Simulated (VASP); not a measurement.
Computed with LDA (Ceperley-Alder, Perdew-Zunger), VASP's LDA PAW potentials (set 64) (plane waves; VASP).

Input for VASP

**POSCAR**
```
Rb2NiO2
1
   -2.0774400000     2.0774400000     6.5492450000
    2.0774400000    -2.0774400000     6.5492450000
    2.0774400000     2.0774400000    -6.5492450000
Rb Ni O
2 1 2
Direct
  0.3480500000   0.3480500000   0.0000000000
  0.6519500000   0.6519500000   0.0000000000
  0.0000000000   0.0000000000   0.0000000000
  0.8710100000   0.8710100000   0.0000000000
  0.1289900000   0.1289900000   0.0000000000
```

### INCAR
```
# general
SYSTEM  = Rb2NiO2
PREC    = Accurate
ENCUT   = 400
LREAL   = .FALSE.
LASPH   = .TRUE.

# electronic loop
EDIFF   = 1E-6
NELM    = 100
ALGO    = Normal
LMAXMIX = 4

# smearing
ISMEAR  = -1
SIGMA   = 0.02

# spin
ISPIN   = 2

# ions
ISIF    = 2

# output
LWAVE   = .FALSE.
LCHARG  = .FALSE.
LORBIT  = 11
```

File KPOINTS:
```
Automatic mesh
0
Gamma
5 5 5
0 0 0
```

POTCAR, in this order: Rb_sv Ni O (LDA.64 set). Program: vasp_std. The INCAR's line for the spin-polarised start is left out here.

The resulting files:

OUTCAR:
```
 ion  position               nearest neighbor table
   1  0.348  0.348  0.000-   5 2.87   4 2.95   4 2.95   4 2.95   4 2.95   3 3.55   3 3.55   3 3.55
                             3 3.55   2 3.90   2 3.90   2 3.90   2 3.90   2 3.98   2 5.75   2 5.75
   2  0.652  0.652  0.000-   4 2.87   5 2.95   5 2.95   5 2.95   5 2.95   3 3.55   3 3.55   3 3.55
                             3 3.55   1 3.90   1 3.90   1 3.90   1 3.90   1 3.98   1 5.75   1 5.75
   3  0.000  0.000  0.000-   4 1.69   5 1.69   1 3.55   2 3.55   2 3.55   2 3.55   2 3.55   1 3.55
                             1 3.55   1 3.55
   4  0.871  0.871  0.000-   3 1.69   2 2.87   1 2.95   1 2.95   1 2.95   1 2.95
   5  0.129  0.129  0.000-   3 1.69   1 2.87   2 2.95   2 2.95   2 2.95   2 2.95
  LATTYP: Found a body centered tetragonal cell.
 ALAT       =     4.1548800000
 C/A-ratio  =     3.1525555491
 Subroutine PRICEL returns:
 Original cell was already a primitive cell.
 Subroutine GETGRP returns: Found 16 space group operations
The static configuration has the point symmetry D_4h.
The dynamic configuration has the point symmetry D_4h.
The overall configuration has the point symmetry D_4h.
 Subroutine INISYM returns: Found 16 space group operations
 Subroutine IBZKPT returns following result:
 Found     18 irreducible k-points:

 Following reciprocal coordinates:
            Coordinates               Weight
  0.000000  0.000000  0.000000      1.000000
...
```

**OSZICAR**
```
       N       E                     dE             d eps       ncg     rms          rms(c)
DAV:   1     0.296059724958E+03    0.29606E+03   -0.16140E+04  1800   0.124E+03
DAV:   2     0.156484259853E+01   -0.29449E+03   -0.28557E+03  2203   0.316E+02
DAV:   3    -0.320485867866E+02   -0.33613E+02   -0.33333E+02  2569   0.115E+02
DAV:   4    -0.332717679797E+02   -0.12232E+01   -0.12211E+01  2542   0.210E+01
DAV:   5    -0.333234474993E+02   -0.51680E-01   -0.51672E-01  2731   0.347E+00    0.255E+01
DAV:   6    -0.351116333840E+02   -0.17882E+01   -0.11853E+02  2280   0.120E+02    0.394E+01
DAV:   7    -0.255518888167E+02    0.95597E+01   -0.26370E+01  2229   0.924E+01    0.819E+00
DAV:   8    -0.257419048711E+02   -0.19002E+00   -0.62209E+00  2612   0.229E+01    0.574E+00
DAV:   9    -0.256045674143E+02    0.13734E+00   -0.64691E-01  2684   0.101E+01    0.223E+00
DAV:  10    -0.255921904693E+02    0.12377E-01   -0.10189E-01  2548   0.206E+00    0.864E-01
DAV:  11    -0.255888314619E+02    0.33590E-02   -0.17615E-02  2763   0.169E+00    0.335E-01
DAV:  12    -0.255891261835E+02   -0.29472E-03   -0.36107E-03  2258   0.493E-01    0.128E-01
DAV:  13    -0.255891780934E+02   -0.51910E-04   -0.47847E-04  2583   0.217E-01    0.613E-02
DAV:  14    -0.255892117133E+02   -0.33620E-04   -0.79492E-05  2198   0.650E-02    0.274E-02
DAV:  15    -0.255892162906E+02   -0.45773E-05   -0.17866E-05  2691   0.623E-02    0.118E-02
DAV:  16    -0.255892169458E+02   -0.65518E-06   -0.45831E-06  2018   0.212E-02
   1 F= -.25589217E+02 E0= -.25589217E+02  d E =-.119345E-09  mag=     2.0002
```

File OUTCAR:
```
------------------------ aborting loop because EDIFF is reached ----------------------------------------
  FORCE on cell =-STRESS in cart. coord.  units (eV):
  Direction    XX          YY          ZZ          XY          YZ          ZX
  --------------------------------------------------------------------------------------
  Total       -2.9692133     -2.9692133     -4.6076637      0.0000000     -0.0000000      0.0000000
  in kB      -42.0769030    -42.0769030    -65.2954849      0.0000000     -0.0000000      0.0000000
  external PRESSURE =     -49.8164303 kB  Pullay stress =       0.0000000 kB
  volume of cell :      113.06
      direct lattice vectors                 reciprocal lattice vectors
    -2.077440000  2.077440000  6.549245000     0.000000000  0.240680838  0.076344678
     2.077440000 -2.077440000  6.549245000     0.240680838  0.000000000  0.076344678
     2.077440000  2.077440000 -6.549245000     0.240680838  0.240680838  0.000000000
 POSITION                                       TOTAL-FORCE (eV/Angst)
 -----------------------------------------------------------------------------------
      0.00000      0.00000      4.55893        -0.000000     -0.000000      0.034299
      0.00000      0.00000      8.53956        -0.000000     -0.000000     -0.034299
      0.00000      0.00000      0.00000        -0.000000     -0.000000      0.000000
      0.00000      0.00000     11.40892         0.000000      0.000000      0.437598
      0.00000      0.00000      1.68957         0.000000      0.000000     -0.437598
 -----------------------------------------------------------------------------------
    total drift:                                0.000000      0.000000      0.000000
  FREE ENERGIE OF THE ION-ELECTRON SYSTEM (eV)
  ---------------------------------------------------
  free  energy   TOTEN  =       -25.5892169458 eV

  energy  without entropy=      -25.5892169457  energy(sigma->0) =      -25.58921695

 total charge

# of ion       s       p       d       tot
------------------------------------------
    1        1.942   5.335   0.033   7.309
    2        1.942   5.335   0.033   7.309
    3        0.629   0.613   8.241   9.483
    4        1.583   3.362   0.000   4.945
    5        1.583   3.362   0.000   4.945
--------------------------------------------------
tot          7.677  18.006   8.308  33.991

 magnetization (x)

# of ion       s       p       d       tot
------------------------------------------
    1        0.000   0.003   0.001   0.004
    2        0.000   0.003   0.001   0.004
    3       -0.007  -0.011   1.191   1.173
    4        0.004   0.330   0.000   0.333
    5        0.004   0.330   0.000   0.333
--------------------------------------------------
tot          0.001   0.654   1.193   1.848
```
(Selected blocks of OUTCAR.)

File OUTCAR:
```
 val. band max:        0.2914211938   @ k =  -0.4000   0.4000   0.0000

 cond. band min:       1.1209498411   @ k =  -0.2000   0.4000   0.2000


 Fermi energy:         0.7000660530

 spin component 1

 k-point     1 :       0.0000    0.0000    0.0000
  band No.  band energies     occupation
      1     -25.3337      1.00000
      2     -25.2323      1.00000
      3     -16.6524      1.00000
      4     -16.1598      1.00000
      5      -9.9757      1.00000
      6      -9.4791      1.00000
      7      -9.4791      1.00000
      8      -9.2692      1.00000
      9      -9.2692      1.00000
     10      -9.2063      1.00000
     11      -4.4339      1.00000
     12      -3.4705      1.00000
     13      -3.4705      1.00000
     14      -2.0458      1.00000
     15      -1.7062      1.00000
     16      -1.7062      1.00000
     17      -1.0358      1.00000
     18      -1.0168      1.00000
     19      -0.8865      1.00000
     20       0.2053      1.00000
     21       0.2053      1.00000
     22       2.8819      0.00000
     23       4.9978      0.00000
     24       6.1502      0.00000
     25       6.3456      0.00000

 k-point     2 :       0.2000    0.0000    0.0000
  band No.  band energies     occupation
      1     -25.3158      1.00000
      2     -25.2333      1.00000
      3     -16.6753      1.00000
      4     -16.1742      1.00000
      5      -9.9156      1.00000
      6      -9.5144      1.00000
      7      -9.4313      1.00000
      8      -9.3161      1.00000
      9      -9.2596      1.00000
     10      -9.2415      1.00000
     11      -4.4194      1.00000
     12      -3.5703      1.00000
     13      -3.5285      1.00000
     14      -2.0895      1.00000
     15      -1.9675      1.00000
     16      -1.8201      1.00000
     17      -1.0349      1.00000
     18      -0.9002      1.00000
     19      -0.8264      1.00000
     20       0.0654      1.00000
     21       0.1348      1.00000
...
```

At this cut-off the stress carries a Pulay error, which pulls relaxed volumes low. The run has a spin-polarised start. Other spin orders were not tried in this run.

The structure comes from a computed database's Rb2NiO2 entry; how it stands against other phases isn't given here. The cell was not relaxed at this level. The k-mesh is coarse (spacing up to 0.43 per Å, 2π included), so the numbers may not be converged in it.
